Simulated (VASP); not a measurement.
# From one sheet to two: GeS monolayer, part 4 of 7

What are the lattice, gap and band positions of GeS monolayer, and what does a second sheet change?

VASP 6.6.1, plane waves and PAW; the level of theory is named at each step.

So far, least gap on mesh and path (eV): step 4 (vacuum level and density of states, optB86b-vdW) 1.51; step 7 (with spin-orbit coupling, optB86b-vdW, spin-orbit coupling) 1.51.

## Step 8: A rigid stacking

This step: optB86b-vdW; plane waves and PAW (Ge, S) (VASP 6.6.1).

System of this step: bilayer of GeS monolayer. The cell holds 8 atoms: 4 Ge and 4 S. Its edges and angles: a = 4.210 Å, b = 3.731 Å, c = 25.240 Å, α = 90.0°, β = 90.0°, γ = 90.0°. upper sheet same orientation, shifted by (0.00, 0.00). Vacuum lies along c.

Two rigid sheets are set at a typed distance in several high-symmetry stackings, to find where to start. The upper sheet is shifted or turned in the plane and never flipped over.

INCAR

```
SYSTEM = GeS
PREC = Normal
ENCUT = 350
EDIFF = 1E-05
NELM = 120
ISMEAR = 0
SIGMA = 0.03
LREAL = .FALSE.
ALGO = Fast
GGA = MK
AGGAC = 0
LUSE_VDW = .TRUE.
PARAM1 = 0.1234
PARAM2 = 1
LASPH = .TRUE.
NBANDS = 28
LORBIT = 11
LWAVE = .FALSE.
LCHARG = .FALSE.
KPAR = 4
IDIPOL = 3
LDIPOL = .TRUE.
DIPOL = 0.5 0.5 0.5
```

POSCAR

```
GeS
1.0
    4.2098792637      0.0000000000      0.0000000000
    0.0000000000      3.7312566878      0.0000000000
    0.0000000000      0.0000000000     25.2399176664
Ge S
4 4
Direct
    0.1124215700      0.0000000000      0.4385893400
    0.6124215700      0.5000000000      0.3367681300
    0.1124215700      0.0000000000      0.6632318700
    0.6124215700      0.5000000000      0.5614106600
    0.5075784300      0.5000000000      0.4309693600
    0.0075784300      0.0000000000      0.3443881200
    0.5075784300      0.5000000000      0.6556118800
    0.0075784300      0.0000000000      0.5690306400
```

KPOINTS

```
Automatic mesh
0
Gamma
7 8 1
0 0 0
```

PAW data sets: Ge and S (PBE family, release 64).

Launch:

```console
$ mpirun -np 4 vasp_std
```

Log:

```text
[banner, memory and clock lines left out]
running    4 mpi-ranks, on    1 nodes
 distrk:  each k-point on    1 cores,    4 groups
 distr:  one band on    1 cores,    1 groups

 POSCAR found type information on POSCAR GeS
 POSCAR found :  2 types and       8 ions
 [... a notice as in an earlier step ...]

 [... a notice as in an earlier step ...]

 LDA part: xc-table for (Slater+PW92), standard interpolation
 POSCAR, INCAR and KPOINTS ok, starting setup
 FFT: planning ... GRIDC
 FFT: planning ... GRID_SOFT
 FFT: planning ... GRID
 WAVECAR not read
 entering main loop
       N       E                     dE             d eps       ncg     rms          rms(c)
DAV:   1     0.244110051722E+03    0.24411E+03   -0.11351E+04  1120   0.792E+02
DAV:   2     0.859227793662E+01   -0.23552E+03   -0.22904E+03  1624   0.173E+02
DAV:   3    -0.251856634477E+02   -0.33778E+02   -0.33328E+02  1312   0.706E+01
DAV:   4    -0.266510936226E+02   -0.14654E+01   -0.14586E+01  1604   0.165E+01
DAV:   5    -0.266903087714E+02   -0.39215E-01   -0.39175E-01  1528   0.273E+00    0.123E+01
RMM:   6    -0.257422207526E+02    0.94809E+00   -0.20648E+00  1142   0.469E+00    0.787E+00
RMM:   7    -0.258037149164E+02   -0.61494E-01   -0.14489E+00  1248   0.388E+00    0.206E+00
RMM:   8    -0.257414703964E+02    0.62245E-01   -0.29908E-01  1194   0.215E+00    0.386E-01
RMM:   9    -0.257385012749E+02    0.29691E-02   -0.20714E-02  1410   0.708E-01    0.131E-01
RMM:  10    -0.257377063037E+02    0.79497E-03   -0.92925E-03  1599   0.340E-01    0.643E-02
RMM:  11    -0.257366131891E+02    0.10931E-02   -0.19463E-03  1435   0.160E-01    0.455E-02
RMM:  12    -0.257360384470E+02    0.57474E-03   -0.72211E-04  1515   0.917E-02    0.185E-02
RMM:  13    -0.257356613415E+02    0.37711E-03   -0.22565E-04  1425   0.641E-02    0.109E-02
RMM:  14    -0.257356222168E+02    0.39125E-04   -0.10135E-04  1202   0.472E-02    0.853E-03
RMM:  15    -0.257356541131E+02   -0.31896E-04   -0.10442E-04  1229   0.334E-02    0.759E-03
RMM:  16    -0.257356476179E+02    0.64951E-05   -0.38238E-05  1173   0.167E-02
   1 F= -.25735648E+02 E0= -.25735648E+02  d E =-.628555E-11
```

Run time: 44 s. Hardware: 4 MPI ranks of AMD EPYC 9R45, shared host; peak memory 1.9 GiB.

Parts of OUTCAR (step 8):

```text
   k-points           NKPTS =     20   k-points in BZ     NKDIM =     20   number of bands    NBANDS=     28

   ENCUT  =  350.0 eV  25.72 Ry    5.07 a.u.   6.42  5.69 38.50*2*pi/ulx,y,z

   NELECT =      40.0000    total number of electrons

 E-fermi :  -0.9474

 k-point     1 :       0.0000    0.0000    0.0000
  band No.  band energies     occupation
    ...
     16      -3.0034      2.00000
     17      -2.9197      2.00000
     18      -2.8773      2.00000
     19      -1.8078      2.00000
     20      -1.0736      2.00000
     21       0.1111      0.00000
     22       1.2571      0.00000
     23       1.6627      0.00000
     24       1.8365      0.00000
     25       2.3831      0.00000
    ...

Total vdW correction in eV:      6.4115061

  Total       -0.0547564     -0.0055828      1.3728330      0.0000000      0.0000000      0.0000000
  in kB       -0.2212751     -0.0225606      5.5477333      0.0000000      0.0000000      0.0000000
  external PRESSURE =       1.7679659 kB  Pullay stress =       0.0000000 kB

 POSITION                                       TOTAL-FORCE (eV/Angst)
 -----------------------------------------------------------------------------------
      0.47328      0.00000     11.06996        -0.100956      0.000000      0.085608
      2.57822      1.86563      8.50000         0.052928      0.000000     -0.091193
      0.47328      0.00000     16.73992         0.052928      0.000000      0.091193
      2.57822      1.86563     14.16996        -0.100956      0.000000     -0.085608
      2.13684      1.86563     10.87763         0.085002      0.000000      0.144467
      0.03190      0.00000      8.69233        -0.036973      0.000000     -0.182106
      2.13684      1.86563     16.54759        -0.036973      0.000000      0.182106
      0.03190      0.00000     14.36229         0.085002      0.000000     -0.144467
 -----------------------------------------------------------------------------------
    total drift:                                0.004265     -0.000000     -0.000007

  FREE ENERGIE OF THE ION-ELECTRON SYSTEM (eV)
  ---------------------------------------------------
  free  energy   TOTEN  =       -25.7356476179 eV

  energy  without entropy=      -25.7356476179  energy(sigma->0) =      -25.73564762

Total vdW correction in eV:      6.4116156

 vacuum level on the upper side and lower side of the slab         2.886         2.886

[... 4 parts as in an earlier step ...]

[... 12 further parts left out ...]
```

This step gave:

* electronic cycles: 16
* electrons: 40
* free energy (TOTEN): -25.74 eV
* Fermi energy: -0.9474 eV
* gap on the k-mesh: 1.185 eV
* least direct gap on the k-mesh: 1.185 eV

Force by atom:

| atom | x (eV/Å) | y (eV/Å) | z (eV/Å) | size |
| --- | --- | --- | --- | --- |
| Ge1 | -0.101 | 0.000 | 0.086 | 0.132 |
| Ge2 | 0.053 | 0.000 | -0.091 | 0.105 |
| Ge3 | 0.053 | 0.000 | 0.091 | 0.105 |
| Ge4 | -0.101 | 0.000 | -0.086 | 0.132 |
| S5 | 0.085 | 0.000 | 0.144 | 0.168 |
| S6 | -0.037 | 0.000 | -0.182 | 0.186 |
| S7 | -0.037 | 0.000 | 0.182 | 0.186 |
| S8 | 0.085 | 0.000 | -0.144 | 0.168 |

Energy at zero smearing: -25.73565 eV.

## Step 9: A rigid stacking

INCAR is that of step 8.

POSCAR

```
GeS
1.0
    4.2098792637      0.0000000000      0.0000000000
    0.0000000000      3.7312566878      0.0000000000
    0.0000000000      0.0000000000     25.2399176664
Ge S
4 4
Direct
    0.1124215700      0.0000000000      0.4385893400
    0.6124215700      0.5000000000      0.3367681300
    0.6124215700      0.0000000000      0.6632318700
    0.1124215700      0.5000000000      0.5614106600
    0.5075784300      0.5000000000      0.4309693600
    0.0075784300      0.0000000000      0.3443881200
    0.0075784300      0.5000000000      0.6556118800
    0.5075784300      0.0000000000      0.5690306400
```

KPOINTS is that of step 8.

Launch:

```console
$ mpirun -np 4 vasp_std
```

Log:

```text
[... set-up lines as in an earlier step ...]
 entering main loop
       N       E                     dE             d eps       ncg     rms          rms(c)
DAV:   1     0.243649307169E+03    0.24365E+03   -0.11347E+04  1120   0.792E+02
DAV:   2     0.834895324981E+01   -0.23530E+03   -0.22840E+03  1592   0.172E+02
DAV:   3    -0.252237069929E+02   -0.33573E+02   -0.33181E+02  1296   0.708E+01
DAV:   4    -0.267329573970E+02   -0.15093E+01   -0.15033E+01  1696   0.167E+01
[...]
RMM:  18    -0.258065272605E+02   -0.28332E-04   -0.35991E-06   777   0.660E-03    0.122E-03
RMM:  19    -0.258065781339E+02   -0.50873E-04   -0.14740E-05   974   0.974E-03    0.628E-04
RMM:  20    -0.258065833001E+02   -0.51662E-05   -0.17436E-06   640   0.438E-03
   1 F= -.25806583E+02 E0= -.25806583E+02  d E =-.120516E-16
```

Elapsed: 56 s, on 4 MPI ranks; peak memory 1.9 GiB; 3.6 min of CPU time.

From OUTCAR (step 9):

```text
  Total       -0.1857430      0.0484798     -0.3187117      0.0000000      0.0000000      0.0000000
  in kB       -0.7506032      0.1959107     -1.2879409      0.0000000      0.0000000      0.0000000
  external PRESSURE =      -0.6142111 kB  Pullay stress =       0.0000000 kB

 POSITION                                       TOTAL-FORCE (eV/Angst)
 -----------------------------------------------------------------------------------
      0.47328      0.00000     11.06996        -0.020367      0.000000      0.161617
      2.57822      1.86563      8.50000        -0.011131      0.000000     -0.026746
      2.57822      0.00000     16.73992        -0.011131      0.000000      0.026746
      0.47328      1.86563     14.16996        -0.020367      0.000000     -0.161617
      2.13684      1.86563     10.87763         0.045681      0.000000      0.097982
      0.03190      0.00000      8.69233        -0.014182      0.000000     -0.044491
      0.03190      1.86563     16.54759        -0.014182      0.000000      0.044491
      2.13684      0.00000     14.36229         0.045681      0.000000     -0.097982
 -----------------------------------------------------------------------------------
    total drift:                                0.003924     -0.000000     -0.000007

  FREE ENERGIE OF THE ION-ELECTRON SYSTEM (eV)
  ---------------------------------------------------
  free  energy   TOTEN  =       -25.8065833001 eV

  energy  without entropy=      -25.8065833001  energy(sigma->0) =      -25.80658330

[... 2 parts as in an earlier step ...]

[... 1 further part left out ...]
[key lines of the parts left out:]
E-fermi :  -0.9953
```

Energy at zero smearing: -25.80658 eV.

## Step 10: A rigid stacking

INCAR is that of step 9.

POSCAR

```
GeS
1.0
    4.2098792637      0.0000000000      0.0000000000
    0.0000000000      3.7312566878      0.0000000000
    0.0000000000      0.0000000000     25.2399176664
Ge S
4 4
Direct
    0.1124215700      0.0000000000      0.4385893400
    0.6124215700      0.5000000000      0.3367681300
    0.1124215700      0.5000000000      0.6632318700
    0.6124215700      0.0000000000      0.5614106600
    0.5075784300      0.5000000000      0.4309693600
    0.0075784300      0.0000000000      0.3443881200
    0.5075784300      0.0000000000      0.6556118800
    0.0075784300      0.5000000000      0.5690306400
```

KPOINTS is that of step 9.

Launch:

```console
$ mpirun -np 4 vasp_std
```

Log:

```text
[... set-up lines as in an earlier step ...]
 entering main loop
       N       E                     dE             d eps       ncg     rms          rms(c)
DAV:   1     0.242809683405E+03    0.24281E+03   -0.11351E+04  1120   0.793E+02
DAV:   2     0.838788580065E+01   -0.23442E+03   -0.22792E+03  1628   0.173E+02
DAV:   3    -0.252389578740E+02   -0.33627E+02   -0.33238E+02  1288   0.705E+01
DAV:   4    -0.267472468163E+02   -0.15083E+01   -0.15012E+01  1612   0.166E+01
[...]
RMM:  18    -0.258306753932E+02   -0.30289E-04   -0.35265E-06   764   0.658E-03    0.164E-03
RMM:  19    -0.258307296034E+02   -0.54210E-04   -0.15993E-05   990   0.103E-02    0.834E-04
RMM:  20    -0.258307324314E+02   -0.28281E-05   -0.12593E-06   613   0.409E-03
   1 F= -.25830732E+02 E0= -.25830732E+02  d E =-.475169E-12
```

Run time: 57 s. Hardware: 4 MPI ranks; peak memory 1.9 GiB; 3.7 min of CPU time.

From OUTCAR (step 10):

```text
  Total       -0.1432473      0.0091943     -0.3887687      0.0000000      0.0000000      0.0000000
  in kB       -0.5788743      0.0371549     -1.5710471      0.0000000      0.0000000      0.0000000
  external PRESSURE =      -0.7042555 kB  Pullay stress =       0.0000000 kB

 POSITION                                       TOTAL-FORCE (eV/Angst)
 -----------------------------------------------------------------------------------
      0.47328      0.00000     11.06996         0.005246      0.000000      0.199999
      2.57822      1.86563      8.50000         0.000196      0.000000     -0.028617
      0.47328      1.86563     16.73992         0.000196      0.000000      0.028617
      2.57822      0.00000     14.16996         0.005246      0.000000     -0.199999
      2.13684      1.86563     10.87763         0.005493      0.000000      0.115123
      0.03190      0.00000      8.69233        -0.010935      0.000000     -0.056137
      2.13684      0.00000     16.54759        -0.010935      0.000000      0.056137
      0.03190      1.86563     14.36229         0.005493      0.000000     -0.115123
 -----------------------------------------------------------------------------------
    total drift:                                0.003940     -0.000000     -0.000007

  FREE ENERGIE OF THE ION-ELECTRON SYSTEM (eV)
  ---------------------------------------------------
  free  energy   TOTEN  =       -25.8307324314 eV

  energy  without entropy=      -25.8307324314  energy(sigma->0) =      -25.83073243

[... 2 parts as in an earlier step ...]

[... 1 further part left out ...]
[key lines of the parts left out:]
E-fermi :  -1.1123
```

Energy at zero smearing: -25.83073 eV.

## Step 11: A rigid stacking

INCAR is that of step 10.

POSCAR

```
GeS
1.0
    4.2098792637      0.0000000000      0.0000000000
    0.0000000000      3.7312566878      0.0000000000
    0.0000000000      0.0000000000     25.2399176664
Ge S
4 4
Direct
    0.1124215700      0.0000000000      0.4385893400
    0.6124215700      0.5000000000      0.3367681300
    0.6124215700      0.5000000000      0.6632318700
    0.1124215700      0.0000000000      0.5614106600
    0.5075784300      0.5000000000      0.4309693600
    0.0075784300      0.0000000000      0.3443881200
    0.0075784300      0.0000000000      0.6556118800
    0.5075784300      0.5000000000      0.5690306400
```

KPOINTS is that of step 10.

Launch:

```console
$ mpirun -np 4 vasp_std
```

Log:

```text
[... set-up lines as in an earlier step ...]
 entering main loop
       N       E                     dE             d eps       ncg     rms          rms(c)
DAV:   1     0.245380729489E+03    0.24538E+03   -0.11354E+04  1120   0.792E+02
DAV:   2     0.902517767749E+01   -0.23636E+03   -0.22982E+03  1600   0.172E+02
DAV:   3    -0.249844364234E+02   -0.34010E+02   -0.33551E+02  1312   0.709E+01
DAV:   4    -0.265668065054E+02   -0.15824E+01   -0.15748E+01  1660   0.168E+01
[...]
RMM:  18    -0.256458037457E+02   -0.25860E-04   -0.37664E-06   826   0.674E-03    0.125E-03
RMM:  19    -0.256458627148E+02   -0.58969E-04   -0.15179E-05   985   0.984E-03    0.787E-04
RMM:  20    -0.256458640026E+02   -0.12878E-05   -0.11602E-06   590   0.402E-03
   1 F= -.25645864E+02 E0= -.25645864E+02  d E =-.244245E-11
```

Elapsed: 56 s, on 4 MPI ranks; peak memory 2 GiB; 3.7 min of CPU time.

From OUTCAR (step 11):

```text
  Total       -0.3566224     -0.1311604      1.8715523      0.0000000      0.0000000      0.0000000
  in kB       -1.4411410     -0.5300303      7.5631003      0.0000000      0.0000000      0.0000000
  external PRESSURE =       1.8639763 kB  Pullay stress =       0.0000000 kB

 POSITION                                       TOTAL-FORCE (eV/Angst)
 -----------------------------------------------------------------------------------
      0.47328      0.00000     11.06996        -0.043732     -0.000000     -0.143156
      2.57822      1.86563      8.50000        -0.027578     -0.000000     -0.057888
      2.57822      1.86563     16.73992        -0.027578      0.000000      0.057888
      0.47328      0.00000     14.16996        -0.043732     -0.000000      0.143156
      2.13684      1.86563     10.87763         0.087986     -0.000000      0.027764
      0.03190      0.00000      8.69233        -0.016676     -0.000000     -0.139202
      0.03190      0.00000     16.54759        -0.016676     -0.000000      0.139202
      2.13684      1.86563     14.36229         0.087986     -0.000000     -0.027764
 -----------------------------------------------------------------------------------
    total drift:                                0.003865      0.000000     -0.000007

  FREE ENERGIE OF THE ION-ELECTRON SYSTEM (eV)
  ---------------------------------------------------
  free  energy   TOTEN  =       -25.6458640026 eV

  energy  without entropy=      -25.6458640026  energy(sigma->0) =      -25.64586400

[... 2 parts as in an earlier step ...]

[... 1 further part left out ...]
[key lines of the parts left out:]
E-fermi :  -0.8470
```

Energy at zero smearing: -25.64586 eV.

## Step 12: A rigid stacking

INCAR is that of step 11.

POSCAR

```
GeS
1.0
    4.2098792637      0.0000000000      0.0000000000
    0.0000000000      3.7312566878      0.0000000000
    0.0000000000      0.0000000000     25.2399176664
Ge S
4 4
Direct
    0.1124215700      0.0000000000      0.4385893400
    0.6124215700      0.5000000000      0.3367681300
    0.8875784300      0.0000000000      0.6632318700
    0.3875784300      0.5000000000      0.5614106600
    0.5075784300      0.5000000000      0.4309693600
    0.0075784300      0.0000000000      0.3443881200
    0.4924215700      0.5000000000      0.6556118800
    0.9924215700      0.0000000000      0.5690306400
```

KPOINTS is that of step 11.

Launch:

```console
$ mpirun -np 4 vasp_std
```

Log:

```text
[... set-up lines as in an earlier step ...]
 entering main loop
       N       E                     dE             d eps       ncg     rms          rms(c)
DAV:   1     0.244709643059E+03    0.24471E+03   -0.11343E+04  1120   0.792E+02
DAV:   2     0.862921005345E+01   -0.23608E+03   -0.22952E+03  1620   0.173E+02
DAV:   3    -0.251412948510E+02   -0.33771E+02   -0.33249E+02  1316   0.708E+01
DAV:   4    -0.266070918257E+02   -0.14658E+01   -0.14591E+01  1616   0.164E+01
[...]
RMM:  14    -0.256742944494E+02    0.81591E-04   -0.93904E-05  1187   0.456E-02    0.914E-03
RMM:  15    -0.256743109293E+02   -0.16480E-04   -0.13904E-04  1260   0.374E-02    0.496E-03
RMM:  16    -0.256743160070E+02   -0.50777E-05   -0.42232E-05  1190   0.180E-02
   1 F= -.25674316E+02 E0= -.25674316E+02  d E =-.100295E-11
```

It took 44 s on 4 MPI ranks; peak memory 1.9 GiB.

Parts of OUTCAR (step 12):

```text
  Total       -0.0493510      0.1974371      1.3933568      0.0000000      0.0000000     -0.1775947
  in kB       -0.1994316      0.7978600      5.6306719      0.0000000      0.0000000     -0.7176750
  external PRESSURE =       2.0763668 kB  Pullay stress =       0.0000000 kB

 POSITION                                       TOTAL-FORCE (eV/Angst)
 -----------------------------------------------------------------------------------
      0.47328      0.00000     11.06996        -0.136632      0.000000     -0.019686
      2.57822      1.86563      8.50000         0.006452      0.000000     -0.065451
      3.73660      0.00000     16.73992        -0.006452      0.000000      0.065451
      1.63166      1.86563     14.16996         0.136632      0.000000      0.019686
      2.13684      1.86563     10.87763         0.153828      0.000000      0.061063
      0.03190      0.00000      8.69233         0.003093      0.000000     -0.132995
      2.07304      1.86563     16.54759        -0.003093      0.000000      0.132995
      4.17797      0.00000     14.36229        -0.153828      0.000000     -0.061063
 -----------------------------------------------------------------------------------
    total drift:                                0.000000      0.000000      0.000000

  FREE ENERGIE OF THE ION-ELECTRON SYSTEM (eV)
  ---------------------------------------------------
  free  energy   TOTEN  =       -25.6743160070 eV

  energy  without entropy=      -25.6743160070  energy(sigma->0) =      -25.67431601

[... 2 parts as in an earlier step ...]

[... 1 further part left out ...]
[key lines of the parts left out:]
E-fermi :  -0.9365
```

Energy at zero smearing: -25.67432 eV.

(Part 4 of 7 ends here.)

[Lines on the potential files, build, host, timing and source positions are cut from VASP's logs without a mark.]

[Logs are printed without paths, hosts, clocks, repeated set-up lines and the standing remarks that a program may print on its own settings, such as how far it seeks lower states.]

[Hosts, paths, dates, database ids (printed as entryN), source tags and the programs' standing remarks are cut or masked in the printed files.]

[Runs that stopped without an error message from VASP are left out.]

[In band tables of VASP the shares of atoms and orbitals are scaled to a sum of 1 inside the atoms' spheres.]
